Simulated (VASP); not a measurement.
VASP runs on AsN (space group P6_3/mmc) share one base input (PBE GGA, plane waves, VASP's PBE PAW potentials (set 64)) and change the settings named in each case.

**POSCAR**
```
AsN
1
    3.2488840000     0.0000000000     0.0000000000
   -1.6244420000     2.8136160000     0.0000000000
    0.0000000000     0.0000000000     4.5281490000
As N
2 2
Direct
  0.0000000000   0.0000000000   0.0000000000
  0.0000000000   0.0000000000   0.5000000000
  0.3333330000   0.6666670000   0.2500000000
  0.6666670000   0.3333330000   0.7500000000
```

### KPOINTS
```
K-points
0
gamma
6 6 4
0 0 0
```

**INCAR**
```
GGA  =  PE
LASPH  =  .True.
EDIFF  =  1E-6   # SCF stop (eV)
ALGO  =  Normal
PREC  =  Accurate
LMAXMIX  =  4
LCHARG  =  .False.
NELM  =  100   # most electronic steps
SIGMA  =  0.1   # width (eV)
ENCUT  =  400   # plane-wave cut-off (eV)
SYSTEM  =  AsN
ISIF  =  2
LREAL  =  .False.
LWAVE  =  .False.
ISMEAR  =  -1
```

POTCAR, in this order: As N (PBE.64 set). Program: vasp_std.

```tsv
change	E(σ→0) (eV/atom)	pressure (GPa)	−TS (eV)
base run	-4.7458	48.19	-0.0359
GGA = PS	-5.3044	41.19	-0.0355
GGA_COMPAT = .FALSE., LNONCOLLINEAR = .TRUE., LSORBIT = .TRUE., MAGMOM = 0.0 0.0 0.0 0.0 0.0 0.0 0.0 0.0 0.0 0.0 0.0 0.0, program vasp_ncl	-4.7505	(withheld)	(withheld)
KPOINTS 4×4×2 Γ-centred mesh	-4.7651	48.12	-0.0517
```

### Question
Some entries are withheld; supply them.

### Answer

- GGA_COMPAT = .FALSE., LNONCOLLINEAR = .TRUE., LSORBIT = .TRUE., MAGMOM = 0.0 0.0 0.0 0.0 0.0 0.0 0.0 0.0 0.0 0.0 0.0 0.0, program vasp_ncl, pressure (GPa): 48.22
- GGA_COMPAT = .FALSE., LNONCOLLINEAR = .TRUE., LSORBIT = .TRUE., MAGMOM = 0.0 0.0 0.0 0.0 0.0 0.0 0.0 0.0 0.0 0.0 0.0 0.0, program vasp_ncl, −TS (eV): -0.0360

Energies of different potentials or functionals have different zeros.  At 400 eV the pressure can carry a Pulay error.

Left out are runs that ran out of time, are held back, or changed the cell or the kind of run, fixed moments of cells without a moment, rows past the twelfth, gaps on odd meshes, pressures of charged cells and columns that move by less than the noise.

The structure was generated: AsN was put into an ordered model structure, which need not be its known phase. The cell was not relaxed at this level.
